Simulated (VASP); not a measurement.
A convergence study with VASP on Nb (bcc): a few settings are varied, all else stays as given below, so the limit is that of these other settings. The cell's lengths are 1 % over those of the tabulated start, so it is off equilibrium.

```yaml
crystal:
  lattice:
    - [-1.66650, 1.66650, 1.66650]
    - [1.66650, -1.66650, 1.66650]
    - [1.66650, 1.66650, -1.66650]
  atoms:
    - { symbol: Nb, position: [0.00000, 0.00000, 0.00000] }
```

Calculation: LDA (Ceperley-Alder, Perdew-Zunger), VASP's LDA PAW potentials (set 64) (plane waves; VASP). The last row used: LREAL = Auto, 600 eV cut-off, 13×13×13 Γ-centred mesh, first-order Methfessel-Paxton smearing of 0.10 eV, potentials Nb_sv.

| setting | E (eV/atom) | pressure (GPa) | plane waves |
|---|---|---|---|
| ENCUT = 300, LREAL = .FALSE., PREC = Normal | -11.1927 | -14.70 | 236 |
| ENCUT = 400, LREAL = .FALSE., PREC = Normal | -11.1999 | -14.18 | 358 |
| ENCUT = 500, LREAL = .FALSE., PREC = Normal | -11.2026 | -13.67 | 479 |
| ENCUT = 600, LREAL = .FALSE., PREC = Normal | -11.2027 | -13.59 | 632 |
| ENCUT = 500, LREAL = .FALSE., PREC = Accurate | -11.2026 | -13.67 | 479 |
| ENCUT = 600, LREAL = .FALSE., PREC = Accurate | -11.2027 | -13.59 | 632 |
| ENCUT = 300, LREAL = Auto, PREC = Normal | -11.1921 | -14.72 | 236 |
| ENCUT = 400, LREAL = Auto, PREC = Normal | … | … | 358 |
| ENCUT = 500, LREAL = Auto, PREC = Normal | -11.2024 | -13.64 | 479 |
| ENCUT = 600, LREAL = Auto, PREC = Normal | -11.2025 | -13.56 | 632 |
| ENCUT = 300, LREAL = Auto, PREC = Accurate | … | … | 236 |
| ENCUT = 400, LREAL = Auto, PREC = Accurate | -11.1998 | -14.18 | 358 |
| ENCUT = 500, LREAL = Auto, PREC = Accurate | -11.2023 | -13.67 | 479 |
| ENCUT = 600, LREAL = Auto, PREC = Accurate | -11.2025 | -13.59 | 632 |

**Question.** What belongs in the gaps?

**Answer.** 
- ENCUT = 300, LREAL = Auto, PREC = Accurate, E (eV/atom): -11.1912
- ENCUT = 300, LREAL = Auto, PREC = Accurate, pressure (GPa): -14.80
- ENCUT = 400, LREAL = Auto, PREC = Normal, E (eV/atom): -11.2001
- ENCUT = 400, LREAL = Auto, PREC = Normal, pressure (GPa): -14.23

Left out are rungs that failed or repeat a setting and relaxations that didn't move; long series are thinned to 24 rows.

The compound is Nb in the bcc structure. The cell was not relaxed at this level.
